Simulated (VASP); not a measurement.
Computed with PBEsol GGA, VASP's PBE PAW potentials (set 64) (plane waves; VASP).

VASP input:

**POSCAR**
```
HgS
1
    0.0000000000     2.9439770392     2.9439770392
    2.9439770392     0.0000000000     2.9439770392
    2.9439770392     2.9439770392     0.0000000000
Hg S
1 1
Direct
  0.0000000000   0.0000000000   0.0000000000
  0.2500000000   0.2500000000   0.2500000000
```

**INCAR**
```
# general
SYSTEM   =  HgS
PREC     =  Accurate
ENCUT    =  400
LREAL    =  .False.
LASPH    =  .True.

# electronic loop
EDIFF    =  1E-8
NELM     =  100
ALGO     =  Normal
LMAXMIX  =  6

# smearing
ISMEAR   =  1
SIGMA    =  0.1

# functional
GGA      =  PS

# ions
IBRION   =  1
NSW      =  30
ISIF     =  2
EDIFFG   =  -0.001

# output
LWAVE    =  .False.
LCHARG   =  .False.
```

### KPOINTS
```
Automatic mesh
0
G
10 10 10
0 0 0
```

POTCAR, in this order: Hg S (PBE.64 set). Program: vasp_std.

Output

### OUTCAR
```
 ion  position               nearest neighbor table
   1  0.000  0.000  0.000-   2 2.55   2 2.55   2 2.55   2 2.55
   2  0.250  0.250  0.250-   1 2.55   1 2.55   1 2.55   1 2.55
  LATTYP: Found a face centered cubic cell.
 ALAT       =     5.8879540784
 Subroutine PRICEL returns:
 Original cell was already a primitive cell.
 Subroutine GETGRP returns: Found 24 space group operations
The static configuration has the point symmetry T_d .
The dynamic configuration has the point symmetry T_d .
 Subroutine INISYM returns: Found 24 space group operations
 Subroutine IBZKPT returns following result:
 Found     47 irreducible k-points:

 Following reciprocal coordinates:
            Coordinates               Weight
  0.000000  0.000000  0.000000      1.000000
  0.100000  0.000000  0.000000      8.000000
  0.200000  0.000000  0.000000      8.000000
  0.300000  0.000000  0.000000      8.000000
  0.400000  0.000000  0.000000      8.000000
  0.500000  0.000000  0.000000      4.000000
  0.100000  0.100000  0.000000      6.000000
  0.200000  0.100000  0.000000     24.000000
  0.300000  0.100000  0.000000     24.000000
  0.400000  0.100000  0.000000     24.000000
  0.500000  0.100000  0.000000     24.000000
 -0.400000  0.100000  0.000000     24.000000
 -0.300000  0.100000  0.000000     24.000000
 -0.200000  0.100000  0.000000     24.000000
 -0.100000  0.100000  0.000000     12.000000
  0.200000  0.200000  0.000000      6.000000
  0.300000  0.200000  0.000000     24.000000
  0.400000  0.200000  0.000000     24.000000
  0.500000  0.200000  0.000000     24.000000
 -0.400000  0.200000  0.000000     24.000000
 -0.300000  0.200000  0.000000     24.000000
 -0.200000  0.200000  0.000000     12.000000
  0.300000  0.300000  0.000000      6.000000
  0.400000  0.300000  0.000000     24.000000
...
```

File OSZICAR:
```
       N       E                     dE             d eps       ncg     rms          rms(c)
DAV:   1     0.964835161891E+02    0.96484E+02   -0.77392E+03  1262   0.101E+03
DAV:   2    -0.177113792086E+01   -0.98255E+02   -0.92975E+02  1422   0.262E+02
DAV:   3    -0.565998470526E+01   -0.38888E+01   -0.38759E+01  1462   0.536E+01
DAV:   4    -0.568932342649E+01   -0.29339E-01   -0.29334E-01  1362   0.482E+00
DAV:   5    -0.568976846141E+01   -0.44503E-03   -0.44503E-03  1482   0.583E-01    0.104E+01
DAV:   6    -0.529259612322E+01    0.39717E+00   -0.86441E-01  1823   0.149E+01    0.790E+00
DAV:   7    -0.528195759919E+01    0.10639E-01   -0.16158E-01  1232   0.343E+00    0.345E+00
DAV:   8    -0.527846387226E+01    0.34937E-02   -0.20098E-02  1357   0.208E+00    0.242E-01
DAV:   9    -0.527807838102E+01    0.38549E-03   -0.23931E-03  1402   0.836E-01    0.656E-02
DAV:  10    -0.527809616436E+01   -0.17783E-04   -0.19501E-04  1327   0.145E-01    0.638E-02
DAV:  11    -0.527809831080E+01   -0.21464E-05   -0.74572E-06  1432   0.224E-02    0.552E-02
DAV:  12    -0.527810504093E+01   -0.67301E-05   -0.16262E-05  1267   0.530E-02    0.266E-02
DAV:  13    -0.527810401463E+01    0.10263E-05   -0.57724E-06  1372   0.184E-02    0.125E-02
DAV:  14    -0.527810403138E+01   -0.16744E-07   -0.36923E-07  1307   0.596E-03    0.723E-03
DAV:  15    -0.527810394946E+01    0.81913E-07   -0.19095E-07  1267   0.633E-03    0.782E-03
DAV:  16    -0.527810397235E+01   -0.22884E-07   -0.44891E-08  1347   0.145E-03    0.319E-03
DAV:  17    -0.527810399269E+01   -0.20344E-07   -0.50124E-09   641   0.108E-03    0.641E-04
DAV:  18    -0.527810400131E+01   -0.86150E-08   -0.14397E-09   656   0.402E-04
   1 F= -.52781040E+01 E0= -.52781710E+01  d E =-.527810E+01
```

**OUTCAR**
```
------------------------ aborting loop because EDIFF is reached ----------------------------------------
  FORCE on cell =-STRESS in cart. coord.  units (eV):
  Direction    XX          YY          ZZ          XY          YZ          ZX
  --------------------------------------------------------------------------------------
  Total       -0.0012898     -0.0012898     -0.0012898      0.0000000      0.0000000     -0.0000000
  in kB       -0.0404937     -0.0404937     -0.0404937      0.0000000      0.0000000     -0.0000000
  external PRESSURE =      -0.0404937 kB  Pullay stress =       0.0000000 kB
  volume of cell :       51.03
      direct lattice vectors                 reciprocal lattice vectors
     0.000000000  2.943977039  2.943977039    -0.169838281  0.169838281  0.169838281
     2.943977039  0.000000000  2.943977039     0.169838281 -0.169838281  0.169838281
     2.943977039  2.943977039  0.000000000     0.169838281  0.169838281 -0.169838281
  FREE ENERGIE OF THE ION-ELECTRON SYSTEM (eV)
  ---------------------------------------------------
  free  energy   TOTEN  =        -5.2781040013 eV

  energy  without entropy=       -5.2783050935  energy(sigma->0) =       -5.27817103

 reached required accuracy - stopping structural energy minimisation
```
(Selected blocks of OUTCAR.)

The compound is HgS in the zinc blende structure, metacinnabar; cinnabar is the stable form. It was relaxed first. The start is the result of an earlier pass.
